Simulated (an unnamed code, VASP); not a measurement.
# Cross-check of W2O5F (WO2.55F0.45, cubic ReO3-type perovskite) between VASP and the unnamed code

Aim: how closely do two programs agree when they are given the same cell, functional and k mesh? The cell is invented: As first built, before any earlier steps moved the atoms or strained the cell (in the runner's words): 2x2x2 conventional cells of the WO3 type (32 atoms: 20 O, 4 F, 8 W); O/F share their sites, one random draw; start lattice of WO3; atoms moved at random by 0.02 A. It may not be a known or stable phase. Of the first pair: The structure shown is the start of the unnamed-code relaxation below; VASP solves that cell, so the two are compared at the walk's first step.

Program: the unnamed code. Level of theory: plane waves, with VASP 6.6.1 beside it; PBE. Results are calculated unless marked as measured.

### Step 1. Set-up

The cell holds 32 atoms: 20 O, 4 F and 8 W. Cell: a = 7.612 Å, b = 7.612 Å, c = 7.612 Å, α = 90.0°, β = 90.0°, γ = 90.0°. It derives from WO3 (WO3 type, space group 221), repeated 2×2×2. As first built, before any earlier steps moved the atoms or strained the cell (in the runner's words): 2x2x2 conventional cells of the WO3 type (32 atoms: 20 O, 4 F, 8 W); O/F share their sites, one random draw; start lattice of WO3; atoms moved at random by 0.02 A.

### Step 2. The unnamed code: relaxation, PBE

The unnamed code runs on its default PAW (the set named soft_2) files.

The two programs are compared at the cell with which this relaxation starts, whose forces are those of its first step.

input.yaml reads:

```yaml
crystal:
  lattice:
    - [7.61241, 0.0, 0.0]
    - [0.0, 7.61241, 0.0]
    - [0.0, 0.0, 7.61241]
  atoms:
    - { symbol: O, position: [0.995, 0.99661, 0.24516] }
    - { symbol: O, position: [0.99938, 0.24667, 0.00071] }
    - { symbol: O, position: [0.25041, 0.99951, 0.99339] }
    - { symbol: O, position: [0.99858, 0.99987, 0.7503] }
    - { symbol: O, position: [0.99598, 0.24874, 0.49743] }
    - { symbol: O, position: [0.24787, 0.00279, 0.49788] }
    - { symbol: O, position: [0.99991, 0.50232, 0.24847] }
    - { symbol: O, position: [0.99971, 0.75029, 0.00017] }
    - { symbol: O, position: [0.24678, 0.5002, 0.00357] }
    - { symbol: O, position: [0.99594, 0.50226, 0.75031] }
    - { symbol: O, position: [0.99831, 0.75526, 0.502] }
    - { symbol: O, position: [0.24685, 0.5002, 0.50152] }
    - { symbol: O, position: [0.4995, 0.00179, 0.24983] }
    - { symbol: O, position: [0.75175, 0.00378, 0.99822] }
    - { symbol: O, position: [0.50053, 0.99878, 0.75033] }
    - { symbol: O, position: [0.49688, 0.24848, 0.49948] }
    - { symbol: O, position: [0.75236, 0.00301, 0.49652] }
    - { symbol: O, position: [0.74791, 0.5017, 0.99477] }
    - { symbol: O, position: [0.49878, 0.74974, 0.5033] }
    - { symbol: O, position: [0.75181, 0.49914, 0.49903] }
    - { symbol: F, position: [0.49934, 0.254, 0.99888] }
    - { symbol: F, position: [0.4992, 0.50093, 0.24968] }
    - { symbol: F, position: [0.49948, 0.74707, 0.99997] }
    - { symbol: F, position: [0.49883, 0.50306, 0.75172] }
    - { symbol: W, position: [0.99994, 0.00176, 0.99911] }
    - { symbol: W, position: [0.00276, 0.99999, 0.50153] }
    - { symbol: W, position: [0.99661, 0.50091, 0.99556] }
    - { symbol: W, position: [0.99465, 0.4992, 0.49764] }
    - { symbol: W, position: [0.50043, 0.0059, 0.99781] }
    - { symbol: W, position: [0.49836, 0.00054, 0.5013] }
    - { symbol: W, position: [0.49954, 0.49946, 0.00185] }
    - { symbol: W, position: [0.50137, 0.49728, 0.49979] }
kpoints:
  mp_grid: { grid: [3, 3, 3] }
hamiltonian:
  xc: pbe
scf:
  occupations: { method: methfessel_paxton, width: 0.15 }
output:
  forces: true
  stress: true
relax:
  f_tol: 0.02
  max_steps: 45
  cell: { stress_tol: 0.1 }
```

On the command line:

```bash
> dft run input.yaml --threads 4 --pin off --max-ram 15360MiB --backend cpu --events-out ev --progress --plain --runs-dir out
```

Numbers of over 12 decimals in the logs are rounded to 6 here.

The program printed:

```text
The last accepted step is kept in <dir> (removed where the run ends without a failure and the disk answers)
Engine: dft, x86_64-unknown-linux-gnu
Pseudopotentials: kind: paw
Pseudopotential: O, paw, valence charge 6, recommended cutoff 420 eV (normal), O.paw
Pseudopotential: F, paw, valence charge 7, recommended cutoff 420 eV (normal), F.paw
Pseudopotential: W, paw, valence charge 14, recommended cutoff 420 eV (normal), W.paw
Functional definition: PBE
  parameter kappa = 0.804
  parameter beta = 0.066725
  exchange = pbe_x(kappa = kappa, mu = beta*pi^2/3)
  correlation = pbe_c(beta = beta)
Crystal: 32 atoms, lattice volume = 441.130 Å³
Basis set: ecut = 420 eV, 8601 PW (Γ), exchange–correlation on 108×108×108 points (8 copies of the dense FFT grid, shifted against one another)
Bands: 162, of which v1, the nominal top of the filled ones, is band 130 counted from 1 (129 counted from 0)
Symmetry: 1 space group operations
Space group: P1 (ITA 1), of the structure as read, at distance tolerance 7.6e-5 Å
k-points: 14 of 27 (time reversal used)
Non-local potential: O, projectors of the file, l = 0: 2, l = 1: 2, l = 2: 1
Non-local potential: F, projectors of the file, l = 0: 2, l = 1: 2, l = 2: 1
Non-local potential: W, projectors of the file, l = 0: 3, l = 1: 2, l = 2: 2, l = 3: 1
PAW form: soft (Blöchl's): semilocal exchange-correlation on the pseudo side does not see the compensation charge
PAW one-centre angular grid: O, 110 points (default); XC on 64 Gauss nodes
PAW one-centre angular grid: F, 110 points (default); XC on 64 Gauss nodes
PAW one-centre angular grid: W, 590 points (default); XC on 64 Gauss nodes
Initial density: superposition of atomic densities (neutral atoms: chi_scale 0, normalization atom), corrected by the library's trained network
Initial wavefunctions: pseudopotential atomic-orbital guess
Functional: x = pbe(κ = 0.804, μ = 0.219515), c = pbe(β = 0.066725)
SCF iter   1: F=—  HF=-97668.081990 eV  |F-HF|=—  |Δ(HF+E_count)|=         —  Δρ=8.98e-3  dr2=4.40e-1  ethr=1.77e-3  ⟨swp⟩=5.4  Hψ=8315  notcnv=0  defer=37
preconditioner: auto → LDOS  [insulator: Δε(μ)=0.139 eV  Ē_g=12.045 eV  σ=0.150 eV  W_gap=0.70  n_scr=122 (ndim 8)  ℏωp=24.8 eV  f_vac=0.209  D(μ)=6.76/eV (n_scr^D=32)  ε∞_Penn≈5.2  β→1.0]
SCF iter   2: F=—  HF=-97668.307111 eV  |F-HF|=—  |Δ(HF+E_count)|=   2.25e-1  S|Δr|=    0.00e0  Δρ=1.57e-2  dr2=1.50e0  ethr=1.69e-4  ⟨swp⟩=2.0  Hψ=4233  notcnv=0  defer=281
SCF iter   3: F=—  HF=-97668.098528 eV  |F-HF|=—  |Δ(HF+E_count)|=   2.09e-1  S|Δr|=    0.00e0  Δρ=8.68e-3  dr2=5.51e-1  ethr=1.69e-4  ⟨swp⟩=3.0  Hψ=4198  notcnv=0  defer=221
SCF iter   4: F=—  HF=-97668.004740 eV  |F-HF|=—  |Δ(HF+E_count)|=   9.38e-2  S|Δr|=    0.00e0  Δρ=2.62e-3  dr2=2.95e-2  ethr=1.69e-4  ⟨swp⟩=2.0  Hψ=2954  notcnv=0  defer=37
SCF iter   5: F=—  HF=-97667.999880 eV  |F-HF|=—  |Δ(HF+E_count)|=   4.86e-3  S|Δr|=    0.00e0  Δρ=8.14e-4  dr2=4.39e-3  ethr=1.13e-5  ⟨swp⟩=2.0  Hψ=3359  notcnv=0  defer=37
SCF iter   6: F=—  HF=-97667.999520 eV  |F-HF|=—  |Δ(HF+E_count)|=   3.60e-4  S|Δr|=    0.00e0  Δρ=4.25e-4  dr2=1.49e-3  ethr=1.69e-6  ⟨swp⟩=2.0  Hψ=2770  notcnv=0  defer=37
SCF iter   7: F=—  HF=-97667.999530 eV  |F-HF|=—  |Δ(HF+E_count)|=   9.96e-6  S|Δr|=    0.00e0  Δρ=3.37e-4  dr2=8.86e-4  ethr=5.71e-7  ⟨swp⟩=2.0  Hψ=2885  notcnv=0  defer=37
SCF iter   8: F=—  HF=-97667.999476 eV  |F-HF|=—  |Δ(HF+E_count)|=   5.42e-5  S|Δr|=    0.00e0  Δρ=1.82e-4  dr2=3.09e-4  ethr=3.41e-7  ⟨swp⟩=2.0  Hψ=2877  notcnv=0  defer=37
SCF iter   9: F=—  HF=-97667.999456 eV  |F-HF|=—  |Δ(HF+E_count)|=   1.92e-5  S|Δr|=    0.00e0  Δρ=1.04e-4  dr2=8.02e-5  ethr=1.19e-7  ⟨swp⟩=2.0  Hψ=2565  notcnv=0  defer=37
SCF iter  10: F=—  HF=-97667.991987 eV  |F-HF|=—  |Δ(HF+E_count)|=   7.47e-3  S|Δr|=    0.00e0  Δρ=5.74e-5  dr2=1.01e-5  ethr=3.08e-8  ⟨swp⟩=2.9  Hψ=3784  notcnv=0  defer=37
[...]
SCF 1 converged in 14 iterations: F = -97667.991989 eV  dr2 = 7.77e-8
  greatest PAW one-centre occupation: 1.000 electrons in one spin orbital (limit 2), on the W atom at site 25 (counted from 0), in its partial waves of l = 0
[...]
iter 1 solved again at ethr=6.58e-8 eV; its pass at ethr=3.10e-3 eV (dr2=1.71e-4 eV) is discarded
SCF iter   1: F=—  HF=-97669.423624 eV  |F-HF|=—  |Δ(HF+E_count)|=         —  Δρ=5.58e-5  dr2=1.72e-6  ethr=6.58e-8  ⟨swp⟩=4.0  Hψ=15825  notcnv=0
preconditioner: auto → LDOS  [insulator: Δε(μ)=0.103 eV  Ē_g=11.766 eV  σ=0.150 eV  W_gap=0.54  n_scr=122 (ndim 8)  ℏωp=24.4 eV  f_vac=0.211  D(μ)=7.77/eV (n_scr^D=32)  ε∞_Penn≈5.3  β→1.0]
SCF iter   2: F=—  HF=-97669.423045 eV  |F-HF|=—  |Δ(HF+E_count)|=   5.79e-4  S|Δr|=    0.00e0  Δρ=3.05e-5  dr2=2.82e-6  ethr=6.62e-10  ⟨swp⟩=3.0  Hψ=5239  notcnv=0
SCF iter   3: F=—  HF=-97669.423046 eV  |F-HF|=—  |Δ(HF+E_count)|=   1.35e-7  S|Δr|=    0.00e0  Δρ=2.14e-5  dr2=2.20e-6  ethr=6.62e-10  ⟨swp⟩=2.1  Hψ=3772  notcnv=0
SCF iter   4: F=—  HF=-97669.423042 eV  |F-HF|=—  |Δ(HF+E_count)|=   3.95e-6  S|Δr|=    0.00e0  Δρ=1.13e-5  dr2=5.18e-7  ethr=6.62e-10  ⟨swp⟩=2.0  Hψ=3742  notcnv=0
SCF iter   5: F=—  HF=-97669.423042 eV  |F-HF|=—  |Δ(HF+E_count)|=   1.37e-7  S|Δr|=    0.00e0  Δρ=9.32e-6  dr2=2.95e-7  ethr=1.99e-10  ⟨swp⟩=2.0  Hψ=3155  notcnv=0
[...]
SCF converged after 9 iterations
Stability not checked: this state was not tested for a lower state beside it, because cold or Methfessel-Paxton smearing, or corrected tetrahedra, fill the levels in a way that the test cannot read (fill_not_monotonic; see scf.lower_state_search)
Free energy (F): -97669.423045 eV
Harris-Foulkes:  -97669.423045 eV  (|F-HF|=2.97e-8)
Internal energy: -97669.412317 eV  (E = F + TS)
E sigma→0 (E₀):  -97669.420363 eV
Entropy (-TS):   -0.010729 eV (-0.335 meV/atom)
Fermi energy:    7.662737 eV
Step filling:    the computed levels leave a gap of 0.1028 eV = 0.7 smearing widths at the electron count; against every level under it full and every level over it empty, smearing changes F+E_penalty+E_count by +1.225 meV and its σ→0 estimate by +3.907 meV
--- Per-component energies (eV) ---
  E_band       = -2930.520344
  E_kinetic    = 7881.953281
  E_local      = -22901.409534  (includes V_loc(G=0)·N_el)
  E_nonlocal   = 1239.281566
  E_hartree    = 8490.544732
  E_xc         = -3902.158911
  E_vxc        = -4163.193891  (∫ρ·V_xc dr)
  E_paw        = -72456.464719  (= ΣΔE_a)
  E_vpaw       = -1968.298767  (= ΣTr[D̂ρ^β])
  E_aug_tail   = 0.056871  (compensation charges beyond the density's cutoff)
  E_ewald      = -16021.215603
  E_smearing   = -0.010729  (= −TS)
  E_closure    = -0.000000  (closes the sum)
  Σ components = -97669.423045   (vs F -97669.423045, Δ=0.00e0)
--- Forces (eV/Å), atoms counted from 1 ---
  atom   1  O      0.00004062     0.00087201    -0.00033734
  atom   2  O      0.00014307     0.00015617    -0.00091851
  atom   3  O      0.00088522    -0.00134865    -0.00005688
  atom   4  O     -0.00011755     0.00129417     0.00033911
  atom   5  O      0.00008620     0.00008536    -0.00039565
  atom   6  O     -0.00004639     0.00082561     0.00003078
  atom   7  O      0.00036243     0.00040626     0.00006958
  atom   8  O     -0.00003531    -0.00000697     0.00026065
  atom   9  O     -0.00014123     0.00056162    -0.00070744
  atom  10  O     -0.00075727    -0.00024283     0.00039015
  atom  11  O      0.00006340    -0.00036277    -0.00098899
  atom  12  O     -0.00045999     0.00061149     0.00109434
  atom  13  O     -0.00013345     0.00174838     0.00294477
  atom  14  O     -0.00028736    -0.00156520     0.00007324
  atom  15  O     -0.00016015    -0.00068377    -0.00228465
  atom  16  O     -0.00001678    -0.00095223     0.00071913
  atom  17  O      0.00001445     0.00082743     0.00000032
  atom  18  O      0.00038392     0.00041151     0.00049040
  atom  19  O     -0.00024274    -0.00410082     0.00007034
  atom  20  O      0.00012503     0.00056146     0.00017657
  atom  21  F     -0.00029109     0.00170000    -0.00038593
  atom  22  F     -0.00051520     0.00183246     0.00103572
  atom  23  F     -0.00019119    -0.00208800     0.00225681
  atom  24  F      0.00126818    -0.00212516    -0.00230782
  atom  25  W     -0.00031670     0.00076183     0.00068314
  atom  26  W     -0.00007977    -0.00047620     0.00007550
  atom  27  W      0.00018772     0.00014966     0.00009331
  atom  28  W      0.00040925    -0.00147067    -0.00020497
  atom  29  W     -0.00004488     0.00323430     0.00108809
  atom  30  W     -0.00015496    -0.00118359     0.00038506
  atom  31  W     -0.00005951    -0.00204170    -0.00219381
  atom  32  W      0.00006780     0.00260297    -0.00144244
  max |Σ_I F_I| component: 5.26e-5 eV/Å
--- Stress (GPa, compression-positive) ---
        0.003589      -0.000003      -0.000546
       -0.000003       0.010062       0.000592
       -0.000546       0.000592       0.002159
  P = ⅓ Tr σ = 0.0053 GPa (0.053 kbar)
--- Relaxed structure (10 steps of the walk, 9 accepted, 2 SCFs on fresh bases) ---
  F+E_penalty+E_count = -97669.42304531 eV   max|allowed force component| = 4.101e-3 eV/Å   (the final SCF, on the basis selected at the relaxed cell)
  cell:  # Å, volume = 455.3100 Å³
    - [7.608402, 0.000932932, 0.000187684]
    - [0.000932932, 7.743578, -0.00220705]
    - [0.000187684, -0.00220705, 7.728089]
  atoms:
    - { symbol: O, position: [0.998798, 0.999345, 0.254356] }
    - { symbol: O, position: [0.998828, 0.252169, 0.00237208] }
    - { symbol: O, position: [0.252977, 1.004097, 1.001697] }
    - { symbol: O, position: [0.999011, 0.993295, 0.755559] }
    - { symbol: O, position: [0.998935, 0.244705, 0.505463] }
    - { symbol: O, position: [0.250482, -0.00280995, 0.500607] }
    - { symbol: O, position: [0.997592, 0.494166, 0.249162] }
    - { symbol: O, position: [0.998912, 0.750264, 0.00556789] }
    - { symbol: O, position: [0.256776, 0.503675, -0.00112729] }
    - { symbol: O, position: [1.000191, 0.498758, 0.750999] }
    - { symbol: O, position: [0.998909, 0.743558, 0.502912] }
    - { symbol: O, position: [0.253087, 0.496843, 0.496100] }
    - { symbol: O, position: [0.498993, 0.035559, 0.243466] }
    - { symbol: O, position: [0.744805, 0.00412747, 1.001483] }
    - { symbol: O, position: [0.498824, 0.974078, 0.749178] }
    - { symbol: O, position: [0.498792, 0.254798, 0.523995] }
    - { symbol: O, position: [0.747348, -0.00269573, 0.500797] }
    - { symbol: O, position: [0.740981, 0.503943, 0.995852] }
    - { symbol: O, position: [0.499031, 0.748714, 0.462954] }
    - { symbol: O, position: [0.744711, 0.496926, 0.499074] }
    - { symbol: F, position: [0.498777, 0.251977, 0.947140] }
    - { symbol: F, position: [0.501209, 0.455238, 0.249270] }
    - { symbol: F, position: [0.498988, 0.753473, 1.043690] }
    - { symbol: F, position: [0.496571, 0.553881, 0.747933] }
    - { symbol: W, position: [0.998871, 0.012166, 1.019911] }
    - { symbol: W, position: [-0.00104929, 0.977432, 0.520230] }
    - { symbol: W, position: [0.998900, 0.511431, 0.992457] }
    - { symbol: W, position: [0.998890, 0.477984, 0.492141] }
    - { symbol: W, position: [0.498879, -0.000171166, 0.984783] }
    - { symbol: W, position: [0.498938, 0.018194, 0.483502] }
    - { symbol: W, position: [0.498881, 0.501136, -0.00151485] }
    - { symbol: W, position: [0.498912, 0.514983, 0.497223] }
```

It took 5.6 min on 4 threads of Intel Xeon Platinum 8559C (Emerald Rapids), shared host; peak memory 2.1 GiB.

### Step 3. VASP: single point, PBE, start cell, pair 1

The same cell, functional, mesh and smearing now go to VASP, with its own data sets.

Lines of VASP's logs that name or quote its potential files are left out.

INCAR reads:

```
SYSTEM = W2O5F
PREC = Accurate
ENCUT = 520
EDIFF = 1E-06
NELM = 120
ISMEAR = 1
SIGMA = 0.15
LREAL = Auto
ALGO = Normal
GGA = PE
NBANDS = 120
LASPH = .TRUE.
LORBIT = 11
LWAVE = .FALSE.
LCHARG = .FALSE.
ISIF = 2
GGA_COMPAT = .FALSE.
KPAR = 4
```

POSCAR reads:

```
W2O5F
1.0
    7.6124100000      0.0000000000      0.0000000000
    0.0000000000      7.6124100000      0.0000000000
    0.0000000000      0.0000000000      7.6124100000
O F W
20 4 8
Direct
    0.9949937011      0.9966094837      0.2451654601
    0.9993812735      0.2466761512      0.0007093680
    0.2504069014      0.9995126379      0.9933910549
    0.9985799504      0.9998673219      0.7503011530
    0.9959789344      0.2487385729      0.4974246001
    0.2478715676      0.0027849262      0.4978843756
    0.9999067312      0.5023244938      0.2484758440
    0.9997096846      0.7502880165      0.0001707738
    0.2467812427      0.5001963898      0.0035731129
    0.9959395251      0.5022588116      0.7503142894
    0.9983040850      0.7552535925      0.5019960827
    0.2468469250      0.5001963898      0.5015231707
    0.4995001583      0.0017865564      0.2498288978
    0.7517461619      0.0037832960      0.9982252664
    0.5005248010      0.9987769970      0.7503274259
    0.4968860059      0.2484758440      0.4994738854
    0.7523635747      0.0030082457      0.4965181854
    0.7479103201      0.5016939445      0.9947703815
    0.4987776539      0.7497362859      0.5032965907
    0.7518118441      0.4991454743      0.4990272463
    0.4993425210      0.2540062871      0.9988820886
    0.4991980201      0.5009320307      0.2496843969
    0.4994738854      0.7470695877      0.9999724135
    0.4988301996      0.5030601347      0.7517198890
    0.9999461406      0.0017602835      0.9991054081
    0.0027586533      0.9999855499      0.5015363072
    0.9966094837      0.5009057578      0.9955585682
    0.9946521535      0.4991980201      0.4976347832
    0.5004328458      0.0058982635      0.9978049002
    0.4983572876      0.0005385942      0.5012998512
    0.4995395676      0.4994607490      0.0018522386
    0.5013655334      0.4972800992      0.4997891601
```

KPOINTS reads:

```
Automatic mesh
0
Gamma
3 3 3
0 0 0
```

PAW data sets: O, F and W (PBE family, release 64).

On the command line:

```bash
> mpirun -np 4 vasp_std
```

The program printed:

```text
[banner, memory and clock lines left out]
running    4 mpi-ranks, on    1 nodes
[...]
LDA part: xc-table for (Slater+PW92), standard interpolation
 POSCAR, INCAR and KPOINTS ok, starting setup
[...]
entering main loop
       N       E                     dE             d eps       ncg     rms          rms(c)
DAV:   1     0.144175394065E+04    0.14418E+04   -0.10462E+05  3408   0.153E+03
DAV:   2    -0.209370144426E+03   -0.16511E+04   -0.16050E+04  4336   0.403E+02
DAV:   3    -0.341660956196E+03   -0.13229E+03   -0.13094E+03  3832   0.117E+02
DAV:   4    -0.344746150567E+03   -0.30852E+01   -0.30594E+01  4232   0.190E+01
[...]
DAV:  16    -0.276801818358E+03    0.77284E-05   -0.45337E-05  3864   0.266E-02    0.242E-02
DAV:  17    -0.276801816760E+03    0.15982E-05   -0.12933E-05  3904   0.135E-02    0.903E-03
DAV:  18    -0.276801816843E+03   -0.83030E-07   -0.40345E-06  2488   0.613E-03
   1 F= -.27680182E+03 E0= -.27679592E+03  d E =-.177010E-01
```

Parts of OUTCAR (step 3):

```text
  Total       12.2091889     33.9947116     33.2244590     -0.0347324      0.0847157     -0.0147267
  in kB       44.3435933    123.4682892    120.6707429     -0.1261475      0.3076862     -0.0534871
  external PRESSURE =      96.1608751 kB  Pullay stress =       0.0000000 kB

 POSITION                                       TOTAL-FORCE (eV/Angst)
 -----------------------------------------------------------------------------------
      7.57430      7.58660      1.86630         0.410214      0.125897      0.613224
      7.60770      1.87780      0.00540         0.000506      1.363269     -0.126058
      1.90620      7.60870      7.56210         1.849338      0.190838      0.196801
      7.60160      7.61140      5.71160         0.122238      0.105587     -0.361355
      7.58180      1.89350      3.78660         0.157482      1.045166      0.070291
      1.88690      0.02120      3.79010         1.112297     -0.025038      0.083803
      7.61170      3.82390      1.89150        -0.283520     -0.087789      0.139683
      7.61020      5.71150      0.00130        -0.084987     -0.571198     -0.190957
      1.87860      3.80770      0.02720         2.850543     -0.146306     -0.189654
      7.58150      3.82340      5.71170         0.042993     -0.195138     -0.352632
      7.59950      5.74930      3.82140         0.024667     -1.450560     -0.063290
      1.87910      3.80770      3.81780         1.933428     -0.074002     -0.063652
      3.80240      0.01360      1.90180        -0.075313      0.052227     -1.100466
      5.72260      0.02880      7.59890        -2.413124      0.011026     -0.087500
[...]
-----------------------------------------------------------------------------------
    total drift:                                0.006320      0.012815      0.005985

  FREE ENERGIE OF THE ION-ELECTRON SYSTEM (eV)
  ---------------------------------------------------
  free  energy   TOTEN  =      -276.8018168431 eV

  energy  without entropy=     -276.7841158055  energy(sigma->0) =     -276.79591650

[... 3 further parts left out ...]
[key lines of the parts left out:]
E-fermi :   2.2939
```

The run ends at a pressure of 9.62 GPa, with forces up to 2.9 eV/Å.

### Step 4. Differences

Known differences besides the potentials themselves: the data sets hold 260 valence electrons in the unnamed code (on its default PAW (the set named soft_2) files) and 196 in VASP; the cutoff is 420 eV in the unnamed code and 520 eV in VASP (PREC = Accurate, projectors in real space). Total energies have different zeros and are not compared.

Forces on 9 of the 32 atoms, those with the largest forces and the largest differences (eV/Å; atoms numbered as in POSCAR):

```tsv
atom	unnamed code x, y, z	VASP x, y, z
O3	1.858, 0.194, 0.206	1.849, 0.191, 0.197
O9	2.825, -0.146, -0.194	2.851, -0.146, -0.190
O11	0.024, -1.358, -0.066	0.025, -1.451, -0.063
O12	1.919, -0.075, -0.064	1.933, -0.074, -0.064
O14	-2.390, 0.012, -0.088	-2.413, 0.011, -0.087
O18	-2.456, -0.204, 0.280	-2.452, -0.206, 0.280
O20	-2.471, -0.003, -0.023	-2.531, 0.000, -0.021
F23	0.041, 1.638, 0.042	0.042, 1.778, 0.042
W29	0.046, -1.883, 0.727	0.063, -1.982, 0.757
```

The forces differ by 30 meV/Å r.m.s., which is 3.5 % of the r.m.s. force of 0.864 eV/Å (both taken over all components).

(Part 1 of 2 ends here.)

[Lines on the potential files, build, host, timing and source positions are cut from VASP's logs without a mark.]

[Logs are printed without paths, hosts, clocks, repeated set-up lines and the standing remarks that a program may print on its own settings, such as how far it seeks lower states.]

[Hosts, paths, dates, database ids (printed as entryN), source tags and the programs' standing remarks are cut or masked in the printed files.]

[VASP runs that did not converge can be left out without a line of their own.]
